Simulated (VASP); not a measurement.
Level of theory: PBE GGA, VASP's PBE PAW potentials (set 64) (plane waves; VASP 6.6.1).

VASP input:

File POSCAR:
```
Sn
1.0
  0.0000000000   3.0292789086   3.0292789086
  3.0292789086   0.0000000000   3.0292789086
  3.0292789086   3.0292789086   0.0000000000
Sn
2
Cart
  6.0585578172   6.0585578172   6.0585578172
  1.5146394543   1.5146394543   1.5146394543
```

INCAR:
```
SIGMA = 0.05
LWAVE = .FALSE.
LASPH = .TRUE.   ! aspherical one-centre terms
IBRION = 2
PSTRESS = 200
ALGO = Normal   ! blocked Davidson
LREAL = .FALSE.   ! projection in real space or not
NSW = 40
SYSTEM = Sn
NELM = 100   ! most electronic steps
EDIFFG = -0.02
LMAXMIX = 4
GGA = PE
ISMEAR = 0   ! Gaussian
PREC = Accurate
LCHARG = .FALSE.
ISIF = 3   ! ions, shape and volume
ENCUT = 500   ! plane-wave cut-off (eV)
EDIFF = 1E-6   ! SCF stop (eV)
```

### KPOINTS
```
Automatic mesh
0
Gamma
8 8 8
0 0 0
```

POTCAR, in this order: Sn_d (PBE.64 set). Program: vasp_std.

Output

### OSZICAR
```
       N       E                     dE             d eps       ncg     rms          rms(c)
DAV:   1     0.210707030659E+03    0.21071E+03   -0.14853E+04  1046   0.236E+03
DAV:   2     0.125952134172E+02   -0.19811E+03   -0.19595E+03  1046   0.453E+02
DAV:   3    -0.635389029558E+01   -0.18949E+02   -0.18763E+02  1172   0.147E+02
DAV:   4    -0.693537709367E+01   -0.58149E+00   -0.58100E+00  1180   0.282E+01
DAV:   5    -0.695881091476E+01   -0.23434E-01   -0.23433E-01  1440   0.523E+00    0.442E+00
DAV:   6    -0.687033250488E+01    0.88478E-01   -0.42107E-02  1208   0.253E+00    0.259E+00
DAV:   7    -0.682723069736E+01    0.43102E-01   -0.80132E-02  1258   0.293E+00    0.196E-01
DAV:   8    -0.682930077042E+01   -0.20701E-02   -0.62545E-03  1122   0.882E-01    0.630E-02
DAV:   9    -0.682958151330E+01   -0.28074E-03   -0.41807E-04  1264   0.155E-01    0.191E-02
DAV:  10    -0.682958344248E+01   -0.19292E-05   -0.29702E-05  1320   0.543E-02    0.724E-03
DAV:  11    -0.682958524937E+01   -0.18069E-05   -0.69862E-06   878   0.196E-02    0.236E-03
DAV:  12    -0.682958540312E+01   -0.15375E-06   -0.33256E-07   666   0.866E-03
   1 F= 0.11053799E+00 E0= 0.11053842E+00  d E =0.110538E+00
       N       E                     dE             d eps       ncg     rms          rms(c)
DAV:   1    -0.681116149394E+01    0.18424E-01   -0.60885E-02  1164   0.458E+00    0.291E-01
DAV:   2    -0.680883434997E+01    0.23271E-02   -0.39955E-03  1324   0.120E+00    0.129E-01
DAV:   3    -0.680829784921E+01    0.53650E-03   -0.15573E-03  1354   0.714E-01    0.207E-02
DAV:   4    -0.680828153003E+01    0.16319E-04   -0.84222E-05  1280   0.124E-01    0.444E-03
DAV:   5    -0.680828131491E+01    0.21512E-06   -0.22693E-06   744   0.255E-02
   2 F= 0.11059737E+00 E0= 0.11059795E+00  d E =0.593750E-04
       N       E                     dE             d eps       ncg     rms          rms(c)
DAV:   1    -0.682209080795E+01   -0.13809E-01   -0.21732E-02  1164   0.275E+00    0.173E-01
DAV:   2    -0.682127500634E+01    0.81580E-03   -0.14188E-03  1322   0.716E-01    0.772E-02
DAV:   3    -0.682107728299E+01    0.19772E-03   -0.55883E-04  1366   0.428E-01    0.122E-02
DAV:   4    -0.682106021603E+01    0.17067E-04   -0.29935E-05  1304   0.743E-02    0.272E-03
DAV:   5    -0.682105918683E+01    0.10292E-05   -0.72066E-07   540   0.156E-02    0.122E-03
DAV:   6    -0.682105820393E+01    0.98290E-06   -0.45550E-07   534   0.910E-03
   3 F= 0.11051482E+00 E0= 0.11051531E+00  d E =-.231749E-04
```

File OUTCAR:
```
------------------------ aborting loop because EDIFF is reached ----------------------------------------
  FORCE on cell =-STRESS in cart. coord.  units (eV):
  Direction    XX          YY          ZZ          XY          YZ          ZX
  --------------------------------------------------------------------------------------
  Total        6.9430452      6.9430452      6.9430452     -0.0000000     -0.0000000     -0.0000000
  in kB      200.3310114    200.3310114    200.3310114     -0.0000000     -0.0000000     -0.0000000
  external PRESSURE =       0.3310114 kB  Pullay stress =     200.0000000 kB
  volume of cell :       55.53
      direct lattice vectors                 reciprocal lattice vectors
    -0.000000000  3.028034353  3.028034353    -0.165123622  0.165123622  0.165123622
     3.028034353  0.000000000  3.028034353     0.165123622 -0.165123622  0.165123622
     3.028034353  3.028034353  0.000000000     0.165123622  0.165123622 -0.165123622
 POSITION                                       TOTAL-FORCE (eV/Angst)
 -----------------------------------------------------------------------------------
      0.00000      0.00000      0.00000         0.000000      0.000000      0.000000
      1.51402      1.51402      1.51402        -0.000000     -0.000000     -0.000000
 -----------------------------------------------------------------------------------
    total drift:                               -0.000000      0.000000      0.000000
  FREE ENERGIE OF THE ION-ELECTRON SYSTEM (eV)
  ---------------------------------------------------
  free  energy   TOTEN  =        -6.8210582039 eV

  energy  without entropy=       -6.8210572225  energy(sigma->0) =       -6.82105771
  enthalpy is  TOTEN    =         0.1105148157 eV   P V=        6.9315730196

 reached required accuracy - stopping structural energy minimisation
```
(Selected blocks of OUTCAR.)

CONTCAR:
```
Sn
   1.00000000000000
    -0.0000000000000000    3.0280343528113858    3.0280343528113858
     3.0280343528113858    0.0000000000000000    3.0280343528113858
     3.0280343528113858    3.0280343528113858    0.0000000000000000
  Sn
     2
Direct
     0.0000000000000000    0.0000000000000000    0.0000000000000000
     0.2500000000000000    0.2500000000000000    0.2500000000000000
```

The compound is Sn in the diamond structure, grey tin, stable below 13 °C at ambient pressure. This run relaxes it under an external pressure of 20 GPa, where real tin takes denser, metallic structures, so the compressed diamond cell is hypothetical. Symmetry was kept, so distortions that lower it aren't found.
